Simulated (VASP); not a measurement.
## ZrB2/MoSe2/TaC: a layered stack

How do the layers of this stack line up?

Calculated with VASP 6.6.1; PBE, no spin polarisation; plane waves and PAW (B, Zr_sv, Se, Mo, C, Ta).

**1. Set-up**

The cell holds 16 atoms: 4 B, 2 Zr, 4 Se, 2 Mo, 2 C and 2 Ta. Cell: a = 3.300 Å, b = 3.300 Å, c = 40.591 Å, α = 90.0°, β = 90.0°, γ = 120.0°. It derives from  (ZrB2/MoSe2/TaC). Vacuum lies along c.

Coordinates:

```
B Zr Se Mo C Ta
1.0
     3.30000    0.00000    0.00000
    -1.65000    2.85788    0.00000
     0.00000    0.00000   40.59083
B Zr Se Mo C Ta
4 2 4 2 2 2
Direct
  0.33333 0.66667 0.19709
  0.66667 0.33333 0.19709
  0.33333 0.66667 0.28224
  0.66667 0.33333 0.28224
  0.00000 0.00000 0.23966
  0.00000 0.00000 0.32481
  0.00000 0.00000 0.39626
  0.00000 0.00000 0.47854
  0.66667 0.33333 0.55639
  0.66667 0.33333 0.63867
  0.66667 0.33333 0.43740
  0.00000 0.00000 0.59753
  0.00000 0.00000 0.71012
  0.66667 0.33333 0.77198
  0.33333 0.66667 0.74105
  0.00000 0.00000 0.80291
```

**2. Relaxing the slab**

All atoms relax at the fixed cell.

Input file INCAR:

```
SYSTEM = ZrTaB2MoCSe2
PREC = Normal
ENCUT = 400
EDIFF = 1E-05
NELM = 120
ISMEAR = -1
SIGMA = 0.1
LREAL = Auto
ALGO = Fast
GGA = PE
NBANDS = 61
LORBIT = 11
LWAVE = .FALSE.
LCHARG = .FALSE.
KPAR = 4
IBRION = 2
NSW = 60
ISIF = 2
EDIFFG = -0.03
POTIM = 0.4
MAXMIX = 40
IDIPOL = 3
LDIPOL = .TRUE.
DIPOL = 0.5 0.5 0.478
```

Input file POSCAR:

```
ZrTaB2MoCSe2
1.0
    3.3000000000      0.0000000000      0.0000000000
   -1.6500000000      2.8578838325      0.0000000000
    0.0000000000      0.0000000000     40.5908284449
B Zr Se Mo C Ta
4 2 4 2 2 2
Direct
    0.3333333300      0.6666666700      0.1970888574
    0.6666666700      0.3333333300      0.1970888574
    0.3333333300      0.6666666700      0.2822368218
    0.6666666700      0.3333333300      0.2822368218
    0.0000000000      0.0000000000      0.2396628396
    0.0000000000      0.0000000000      0.3248108040
    0.0000000000      0.0000000000      0.3962555148
    0.0000000000      0.0000000000      0.4785401128
    0.6666666700      0.3333333300      0.5563902115
    0.6666666700      0.3333333300      0.6386748095
    0.6666666700      0.3333333300      0.4373978138
    0.0000000000      0.0000000000      0.5975325105
    0.0000000000      0.0000000000      0.7101195203
    0.6666666700      0.3333333300      0.7719806018
    0.3333333300      0.6666666700      0.7410500610
    0.0000000000      0.0000000000      0.8029111426
```

Input file KPOINTS:

```
Automatic mesh
0
Gamma
9 9 1
0 0 0
```

PAW data sets: B, Zr_sv, Se, Mo, C and Ta (PBE family, release 64).

The run is started by

```bash
$ mpirun -np 4 vasp_std
```

Output:

```text
[banner, memory and clock lines left out]
running    4 mpi-ranks, on    1 nodes
[...]
LDA part: xc-table for (Slater+PW92), standard interpolation
 POSCAR, INCAR and KPOINTS ok, starting setup
[...]
entering main loop
       N       E                     dE             d eps       ncg     rms          rms(c)
DAV:   1     0.498500092871E+03    0.49850E+03   -0.35177E+04  1576   0.104E+03
DAV:   2    -0.842201179592E+02   -0.58272E+03   -0.56038E+03  1779   0.271E+02
DAV:   3    -0.139299170053E+03   -0.55079E+02   -0.53899E+02  2176   0.732E+01
DAV:   4    -0.143273974986E+03   -0.39748E+01   -0.39545E+01  2528   0.171E+01
[...]
RMM:  45    -0.124688025172E+03   -0.21749E-04   -0.22494E-04  1712   0.348E-02    0.144E-01
RMM:  46    -0.124687801340E+03    0.22383E-03   -0.11912E-04  1569   0.252E-02    0.819E-02
RMM:  47    -0.124687799185E+03    0.21550E-05   -0.63975E-05  1493   0.176E-02
   1 F= -.12468780E+03 E0= -.12454095E+03  d E =-.124688E+03
[... from here on, the cycles between the ionic steps are left out ...]
   2 F= -.12554643E+03 E0= -.12541954E+03  d E =-.858633E+00
   6 F= -.12580392E+03 E0= -.12568437E+03  d E =-.560385E-01
  11 F= -.12582629E+03 E0= -.12570464E+03  d E =-.137958E-01
  16 F= -.12584256E+03 E0= -.12572044E+03  d E =-.157839E-01
[...]
WARNING in EDDRMM: call to ZHEGV failed, returncode =   8  4     19
  21 F= -.12584675E+03 E0= -.12572473E+03  d E =-.925733E-03
  26 F= -.12584813E+03 E0= -.12572616E+03  d E =-.240041E-03
  31 F= -.12584860E+03 E0= -.12572688E+03  d E =-.225305E-03
  36 F= -.12584971E+03 E0= -.12572808E+03  d E =-.822368E-03
[...]
WARNING in EDDRMM: call to ZHEGV failed, returncode =   6  3     23
  41 F= -.12585115E+03 E0= -.12572954E+03  d E =-.518760E-03
  46 F= -.12585193E+03 E0= -.12573055E+03  d E =-.423664E-03
[...]
WARNING in EDDRMM: call to ZHEGV failed, returncode =   6  3     37
  51 F= -.12585233E+03 E0= -.12573116E+03  d E =-.387799E-03
  56 F= -.12585303E+03 E0= -.12573184E+03  d E =-.637422E-03
  59 F= -.12585330E+03 E0= -.12573204E+03  d E =-.266975E-03
  60 F= -.12585334E+03 E0= -.12573206E+03  d E =-.306780E-03
[...]
opt :   2.3538  next Energy=  -125.853336 (dE=-0.302E-03)
```

The job ended after 9.2 min (4 MPI ranks of AMD EPYC 9R14 (Zen 4), shared host; peak memory 1.3 GiB).

The logs omit lines about the potential files and the build; timing stands in the text.

From OUTCAR (step 2):

```text
 dipolmoment           0.000000      0.000000     -0.065184 electrons x Angstroem

 k-point     1 :       0.0000    0.0000    0.0000
  band No.  band energies     occupation
    ...
     40       1.2214      1.99972
     41       1.2789      1.99951
     42       1.2789      1.99951
     43       1.8998      1.78289
     44       2.0361      1.35506
     45       2.5636      0.02128
     46       2.5637      0.02127
     47       2.8369      0.00140
     48       2.8369      0.00140
     49       3.7424      0.00000
    ...

  Total      -12.2715219    -12.2715219      0.5786381      0.0000000      0.0000000     -0.0000000
  in kB      -51.3597125    -51.3597125      2.4217607      0.0000000      0.0000000     -0.0000000
  external PRESSURE =     -33.4325548 kB  Pullay stress =       0.0000000 kB

 POSITION                                       TOTAL-FORCE (eV/Angst)
 -----------------------------------------------------------------------------------
     -0.00000      1.90526      8.08676         0.000000      0.000000     -0.004101
      1.65000      0.95263      8.08817        -0.000000     -0.000000     -0.006686
     -0.00000      1.90526     11.46205        -0.000000     -0.000000      0.001313
      1.65000      0.95263     11.46544         0.000000     -0.000000     -0.004645
      3.30000      0.00000      9.66877        -0.000000     -0.000000     -0.028235
     -1.65000      2.85788     13.13408         0.000000      0.000000     -0.006909
      1.65000      2.85788     15.88696        -0.000000     -0.000000      0.009400
      0.00000      0.00000     19.26257         0.000000     -0.000000      0.015509
      1.65000      0.95263     22.61577        -0.000000     -0.000000      0.008054
      1.65000      0.95263     25.96550         0.000000     -0.000000      0.017283
      1.65000      0.95263     17.58688        -0.000000     -0.000000      0.010184
      3.30000      0.00000     24.28613        -0.000000     -0.000000     -0.035976
      1.65000      2.85788     29.12238         0.000000      0.000000      0.036189
      1.65000      0.95263     31.57448        -0.000000      0.000000     -0.008981
     -0.00000      1.90526     29.97120         0.000000     -0.000000      0.012696
      3.30000      0.00000     32.50414        -0.000000     -0.000000     -0.015095
 -----------------------------------------------------------------------------------
    total drift:                                0.000037      0.000038     -0.046984

  FREE ENERGIE OF THE ION-ELECTRON SYSTEM (eV)
  ---------------------------------------------------
  free  energy   TOTEN  =      -125.8533410410 eV

  energy  without entropy=     -125.6107737766  energy(sigma->0) =     -125.73205741

 vacuum level on the upper side and lower side of the slab         6.359         7.680

[... 19 further parts left out ...]
[key lines of the parts left out:]
E-fermi :   2.1104
```

The steps of the relaxation (22 of 60):

```
step  energy less that of the first step (eV)  largest force (eV/Å)
   1                                   0.0000                3.1911
   4                                  -1.0601                1.1018
   7                                  -1.1221                0.1488
   9                                  -1.1289                0.2060
  12                                  -1.1390                0.2782
  15                                  -1.1547                0.2186
  18                                  -1.1577                0.1150
  21                                  -1.1590                0.0639
  23                                  -1.1600                0.0370
  26                                  -1.1603                0.0352
  29                                  -1.1607                0.0306
  32                                  -1.1611                0.0718
  35                                  -1.1616                0.0679
  38                                  -1.1628                0.0730
  40                                  -1.1633                0.0433
  43                                  -1.1636                0.0369
  46                                  -1.1641                0.0407
  49                                  -1.1641                0.0527
  52                                  -1.1644                0.0983
  54                                  -1.1648                0.0487
  57                                  -1.1655                0.0307
  60                                  -1.1655                0.0362
```

The atoms that moved most (Å):

```csv
atom,dx,dy,dz,length
C13,0.000,0.000,0.298,0.298
C14,0.000,0.000,0.239,0.239
Se7,0.000,0.000,-0.197,0.197
Mo11,0.000,0.000,-0.167,0.167
Se8,0.000,0.000,-0.162,0.162
Ta15,0.000,0.000,-0.109,0.109
B2,0.000,0.000,0.088,0.088
B1,0.000,0.000,0.087,0.087
```

Final coordinates:

```xyz
16
Lattice="3.3000 0.0000 0.0000 -1.6500 2.8579 0.0000 0.0000 0.0000 40.5908" Properties=species:S:1:pos:R:3
B     0.0000    1.9053    8.0868
B     1.6500    0.9526    8.0882
B     0.0000    1.9053   11.4620
B     1.6500    0.9526   11.4654
Zr    0.0000    0.0000    9.6688
Zr    0.0000    0.0000   13.1341
Se    0.0000    0.0000   15.8870
Se    0.0000    0.0000   19.2626
Se    1.6500    0.9526   22.6158
Se    1.6500    0.9526   25.9655
Mo    1.6500    0.9526   17.5869
Mo    0.0000    0.0000   24.2861
C     0.0000    0.0000   29.1224
C     1.6500    0.9526   31.5745
Ta    0.0000    1.9053   29.9712
Ta    0.0000    0.0000   32.5041
```

The run used up its steps with a largest force of 0.04 eV/Å at its last finished step, so it is continued.

(Continued in part 2 of 3.)

[Lines on the potential files, build, host, timing and source positions are cut from VASP's logs without a mark.]

[Logs are printed without paths, hosts, clocks, repeated set-up lines and the standing remarks that a program may print on its own settings, such as how far it seeks lower states.]

[Hosts, paths, dates, database ids (printed as entryN), source tags and the programs' standing remarks are cut or masked in the printed files.]

[Runs that stopped without an error message from VASP are left out.]

[In band tables of VASP the shares of atoms and orbitals are scaled to a sum of 1 inside the atoms' spheres.]
